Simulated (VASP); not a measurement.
Output of a VASP run:

### OSZICAR
```
       N       E                     dE             d eps       ncg     rms          rms(c)
DAV:   1    -0.421975403372E+03   -0.42198E+03   -0.67779E-05   632   0.104E-02    0.148E-02
RMM:   2    -0.421975398219E+03    0.51527E-05   -0.15137E-05   597   0.484E-03    0.380E-03
RMM:   3    -0.421975397835E+03    0.38462E-06   -0.11284E-05   606   0.330E-03    0.205E-03
RMM:   4    -0.421975397830E+03    0.44820E-08   -0.10812E-06   401   0.170E-03
   1 F= -.42197540E+03 E0= -.42197540E+03  d E =-.580943E-15
```

### OUTCAR
```
------------------------ aborting loop because EDIFF is reached ----------------------------------------
  FORCE on cell =-STRESS in cart. coord.  units (eV):
  Direction    XX          YY          ZZ          XY          YZ          ZX
  --------------------------------------------------------------------------------------
  Total        8.2816872      8.2816883     -0.9706533      0.0000000      0.0000000      0.0000000
  in kB        5.1710963      5.1710970     -0.6060772      0.0000000      0.0000000      0.0000000
  external PRESSURE =       3.2453720 kB  Pullay stress =       0.0000000 kB
  volume of cell :     2565.94
      direct lattice vectors                 reciprocal lattice vectors
    14.792156861  0.000000000  0.000000000     0.067603393  0.039030835  0.000000000
    -7.396078430 12.810384427  0.000000000     0.000000000  0.078061670  0.000000000
     0.000000000  0.000000000 13.541074003     0.000000000  0.000000000  0.073849386
  FREE ENERGIE OF THE ION-ELECTRON SYSTEM (eV)
  ---------------------------------------------------
  free  energy   TOTEN  =      -421.9753978303 eV

  energy  without entropy=     -421.9753978303  energy(sigma->0) =     -421.97539783

 total charge

# of ion       s       p       d       tot
------------------------------------------
    1        1.227   1.519   0.376   3.122
    2        1.227   1.519   0.376   3.122
    3        1.227   1.519   0.376   3.122
    4        1.227   1.519   0.376   3.122
    5        1.227   1.519   0.376   3.122
    6        1.227   1.519   0.376   3.122
    7        1.227   1.519   0.376   3.122
    8        1.227   1.519   0.376   3.122
    9        1.227   1.519   0.376   3.122
   10        1.227   1.519   0.376   3.122
   11        1.227   1.519   0.376   3.122
   12        1.227   1.519   0.376   3.122
   13        1.227   1.519   0.376   3.122
   14        1.227   1.519   0.376   3.122
   15        1.227   1.519   0.376   3.122
   16        1.227   1.519   0.376   3.122
   17        1.227   1.519   0.376   3.122
   18        1.227   1.519   0.376   3.122
   19        1.227   1.519   0.376   3.122
   20        1.227   1.519   0.376   3.122
   21        1.227   1.519   0.376   3.122
   22        1.227   1.519   0.376   3.122
   23        1.227   1.519   0.376   3.122
   24        1.227   1.519   0.376   3.122
   25        1.227   1.519   0.376   3.122
   26        1.227   1.519   0.376   3.122
   27        1.227   1.519   0.376   3.122
   28        1.227   1.519   0.376   3.122
   29        1.227   1.519   0.376   3.122
   30        1.227   1.519   0.376   3.122
   31        1.227   1.519   0.376   3.122
   32        1.227   1.519   0.376   3.122
   33        1.362   2.334   0.000   3.696
   34        1.362   2.334   0.000   3.696
   35        1.362   2.334   0.000   3.696
   36        1.362   2.334   0.000   3.696
   37        1.362   2.334   0.000   3.696
   38        1.362   2.334   0.000   3.696
   39        1.362   2.334   0.000   3.696
   40        1.362   2.334   0.000   3.696
   41        1.362   2.334   0.000   3.696
   42        1.362   2.334   0.000   3.696
   43        1.362   2.334   0.000   3.696
   44        1.362   2.334   0.000   3.696
   45        1.362   2.334   0.000   3.696
   46        1.362   2.334   0.000   3.696
   47        1.362   2.334   0.000   3.696
   48        1.362   2.334   0.000   3.696
...
```
(Selected blocks of OUTCAR.)

File POSCAR:
```
Sn32S64
1
   14.7921568608     0.0000000000     0.0000000000
   -7.3960784300    12.8103844272     0.0000000000
    0.0000000000     0.0000000000    13.5410740028
Sn S
32 64
Direct
  0.0000000000   0.0000000000   0.0000000000
  0.0000000000   0.0000000000   0.5000000000
  0.0000000000   0.2500000000   0.0000000000
  0.0000000000   0.2500000000   0.5000000000
  0.0000000000   0.5000000000   0.0000000000
  0.0000000000   0.5000000000   0.5000000000
  0.0000000000   0.7500000000   0.0000000000
  0.0000000000   0.7500000000   0.5000000000
  0.2500000000   0.0000000000   0.0000000000
  0.2500000000   0.0000000000   0.5000000000
  0.2500000000   0.2500000000   0.0000000000
  0.2500000000   0.2500000000   0.5000000000
  0.2500000000   0.5000000000   0.0000000000
  0.2500000000   0.5000000000   0.5000000000
  0.2500000000   0.7500000000   0.0000000000
  0.2500000000   0.7500000000   0.5000000000
  0.5000000000   0.0000000000   0.0000000000
  0.5000000000   0.0000000000   0.5000000000
  0.5000000000   0.2500000000   0.0000000000
  0.5000000000   0.2500000000   0.5000000000
  0.5000000000   0.5000000000   0.0000000000
  0.5000000000   0.5000000000   0.5000000000
  0.5000000000   0.7500000000   0.0000000000
  0.5000000000   0.7500000000   0.5000000000
  0.7500000000   0.0000000000   0.0000000000
  0.7500000000   0.0000000000   0.5000000000
  0.7500000000   0.2500000000   0.0000000000
  0.7500000000   0.2500000000   0.5000000000
  0.7500000000   0.5000000000   0.0000000000
  0.7500000000   0.5000000000   0.5000000000
  0.7500000000   0.7500000000   0.0000000000
  0.7500000000   0.7500000000   0.5000000000
  0.0833330000   0.1666670000   0.1090590941
  0.1666670000   0.0833330000   0.3909409059
  0.0833330000   0.1666670000   0.6090590941
  0.1666670000   0.0833330000   0.8909409059
  0.0833330000   0.4166670000   0.1090590941
  0.1666670000   0.3333330000   0.3909409059
  0.0833330000   0.4166670000   0.6090590941
  0.1666670000   0.3333330000   0.8909409059
  0.0833330000   0.6666670000   0.1090590941
  0.1666670000   0.5833330000   0.3909409059
  0.0833330000   0.6666670000   0.6090590941
  0.1666670000   0.5833330000   0.8909409059
  0.0833330000   0.9166670000   0.1090590941
  0.1666670000   0.8333330000   0.3909409059
  0.0833330000   0.9166670000   0.6090590941
  0.1666670000   0.8333330000   0.8909409059
  0.3333330000   0.1666670000   0.1090590941
  0.4166670000   0.0833330000   0.3909409059
  0.3333330000   0.1666670000   0.6090590941
  0.4166670000   0.0833330000   0.8909409059
  0.3333330000   0.4166670000   0.1090590941
  0.4166670000   0.3333330000   0.3909409059
  0.3333330000   0.4166670000   0.6090590941
  0.4166670000   0.3333330000   0.8909409059
  0.3333330000   0.6666670000   0.1090590941
  0.4166670000   0.5833330000   0.3909409059
  0.3333330000   0.6666670000   0.6090590941
  0.4166670000   0.5833330000   0.8909409059
  0.3333330000   0.9166670000   0.1090590941
  0.4166670000   0.8333330000   0.3909409059
  0.3333330000   0.9166670000   0.6090590941
  0.4166670000   0.8333330000   0.8909409059
  0.5833330000   0.1666670000   0.1090590941
  0.6666670000   0.0833330000   0.3909409059
  0.5833330000   0.1666670000   0.6090590941
  0.6666670000   0.0833330000   0.8909409059
  0.5833330000   0.4166670000   0.1090590941
  0.6666670000   0.3333330000   0.3909409059
  0.5833330000   0.4166670000   0.6090590941
  0.6666670000   0.3333330000   0.8909409059
  0.5833330000   0.6666670000   0.1090590941
  0.6666670000   0.5833330000   0.3909409059
  0.5833330000   0.6666670000   0.6090590941
  0.6666670000   0.5833330000   0.8909409059
  0.5833330000   0.9166670000   0.1090590941
  0.6666670000   0.8333330000   0.3909409059
  0.5833330000   0.9166670000   0.6090590941
  0.6666670000   0.8333330000   0.8909409059
  0.8333330000   0.1666670000   0.1090590941
  0.9166670000   0.0833330000   0.3909409059
  0.8333330000   0.1666670000   0.6090590941
  0.9166670000   0.0833330000   0.8909409059
  0.8333330000   0.4166670000   0.1090590941
  0.9166670000   0.3333330000   0.3909409059
  0.8333330000   0.4166670000   0.6090590941
  0.9166670000   0.3333330000   0.8909409059
  0.8333330000   0.6666670000   0.1090590941
  0.9166670000   0.5833330000   0.3909409059
  0.8333330000   0.6666670000   0.6090590941
  0.9166670000   0.5833330000   0.8909409059
  0.8333330000   0.9166670000   0.1090590941
  0.9166670000   0.8333330000   0.3909409059
  0.8333330000   0.9166670000   0.6090590941
  0.9166670000   0.8333330000   0.8909409059
```

Q: Write an INCAR and KPOINTS that could have produced this output.

A: This is not unique; one that fits is the input of the run itself, PBE GGA, plane waves, VASP's PBE PAW potentials (set 64).

**KPOINTS**
```
Automatic mesh
0
Gamma
1 1 1
0 0 0
```

INCAR:
```
# general
SYSTEM   =  Sn32S64
PREC     =  Normal
ENCUT    =  400
LREAL    =  Auto
LASPH    =  .True.
SYMPREC  =  1E-4

# electronic loop
EDIFF    =  1E-6
NELM     =  100
NELMIN   =  4
ALGO     =  Fast
LMAXMIX  =  4

# smearing
ISMEAR   =  0
SIGMA    =  0.05

# functional
GGA      =  PE

# output
LWAVE    =  .False.
LCHARG   =  .False.
LORBIT   =  11
LVHAR    =  .True.
```

POTCAR, in this order: Sn S (PBE.64 set). Program: vasp_gam. Read from the step before: WAVECAR.

The supercell is sampled at Γ alone, which is coarse: total energies, pressure and levels can be off, energies of defects by several tenths of an eV.

The cell is a supercell, built from a database entry that may be metastable or hypothetical.
